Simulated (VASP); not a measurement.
VASP runs on MnSi (space group P2_13) share one base input (PBE GGA, plane waves, VASP's PBE PAW potentials (set 64)) and change the settings named in each case.

File POSCAR:
```
MnSi
4.5591370
  1.0000000000   0.0000000000   0.0000000000
  0.0000000000   1.0000000000   0.0000000000
  0.0000000000   0.0000000000   1.0000000000
Mn Si
4 4
Direct
  0.3635400000   0.1364600000   0.8635400000
  0.1364600000   0.8635400000   0.3635400000
  0.8635400000   0.3635400000   0.1364600000
  0.6364600000   0.6364600000   0.6364600000
  0.6542200000   0.8457800000   0.1542200000
  0.8457800000   0.1542200000   0.6542200000
  0.1542200000   0.6542200000   0.8457800000
  0.3457800000   0.3457800000   0.3457800000
```

### INCAR
```
LWAVE = .FALSE.
LCHARG = .FALSE.
NELM = 100
SYSTEM = MnSi
LMAXMIX = 4   ! l cut-off of mixed one-centre charges
ISMEAR = -1   ! Fermi-Dirac
SIGMA = 0.1   ! width (eV)
LORBIT = 11
GGA = PE
ENCUT = 300   ! plane-wave cut-off (eV)
EDIFF = 1E-6
ISIF = 2   ! forces and stress, cell fixed
PREC = Accurate
ALGO = Normal   ! blocked Davidson
LREAL = .FALSE.   ! projection in real space or not
ISPIN = 2   ! spin-polarised
LASPH = .TRUE.   ! aspherical one-centre terms
```

### KPOINTS
```
Automatic mesh
0
Gamma
5 5 5
0 0 0
```

POTCAR, in this order: Mn_pv Si (PBE.64 set). Program: vasp_std. The INCAR's line for the spin-polarised start is left out here.

| change | E(σ→0) (eV/atom) | pressure (GPa) | largest force (eV/Å) | moment (μB/cell) | −TS (eV/cell) |
|---|---|---|---|---|---|
| base run | -7.6705 | -6.11 | 0.105 | 3.91 | -0.1770 |
| KPOINTS 2×2×2 Γ-centred mesh | -7.6968 | -6.69 | 0.112 | 3.42 | -0.1616 |
| KPOINTS 2×2×2 Γ-centred mesh shifted by (0.5, 0.5, 0.5) | -7.6547 | -3.33 | 0.031 | 5.55 | -0.1590 |
| KPOINTS 3×3×3 Γ-centred mesh | -7.6644 | -5.90 | 0.112 | 3.83 | -0.2244 |
| KPOINTS 3×3×3 Γ-centred mesh shifted by (0.5, 0.5, 0.5) | -7.6748 | -6.20 | 0.084 | 3.94 | -0.1382 |
| KPOINTS 4×4×4 Γ-centred mesh | -7.6701 | -5.94 | 0.093 | 4.01 | -0.1802 |
| KPOINTS 4×4×4 Γ-centred mesh shifted by (0.5, 0.5, 0.5) | -7.6687 | -6.10 | 0.113 | 3.85 | -0.1924 |
| KPOINTS 5×5×5 Γ-centred mesh shifted by (0.5, 0.5, 0.5) | -7.6685 | -6.01 | 0.104 | 3.94 | -0.1919 |
| KPOINTS 5×5×5 Γ-centred mesh shifted by (0, 0, 0.5) | -7.6698 | -6.09 | 0.105 | 3.92 | -0.1814 |
| EDIFF = 1E-01 | -7.6700 | -1.24 | 0.110 | 3.99 | -0.1783 |
| EDIFF = 1E-02 | -7.6703 | -9.68 | 0.105 | … | -0.1770 |
| EDIFF = 1E-03 | -7.6704 | -7.33 | … | 3.90 | … |
| EDIFF = 1E-04 | -7.6704 | -6.25 | 0.105 | 3.90 | -0.1772 |

Some entries are withheld; supply them.

- EDIFF = 1E-03, largest force (eV/Å): 0.103
- EDIFF = 1E-03, −TS (eV): -0.1769
- EDIFF = 1E-02, moment (μB): 3.89

Energies of different potentials or functionals have different zeros.  The run has a spin-polarised start. The base run ends ferromagnetic. Other spin orders were not tried in this run. At 300 eV the pressure can carry a Pulay error. The values at EDIFF = 1E-01 to 1E-03 come from densities that are not yet self-consistent, so their scatter, large in the pressure and small in the force, moment and −TS, is a numerical artefact.

Left out are runs that ran out of time, are held back, or changed the cell or the kind of run, fixed moments of cells without a moment, rows past the twelfth, gaps on odd meshes, pressures of charged cells and columns that move by less than the noise.

The structure comes from a computed database's MnSi entry; how it stands against other phases isn't given here. The cell was not relaxed at this level, forces remain on its atoms, its lattice was scaled by up to 2.5 %.
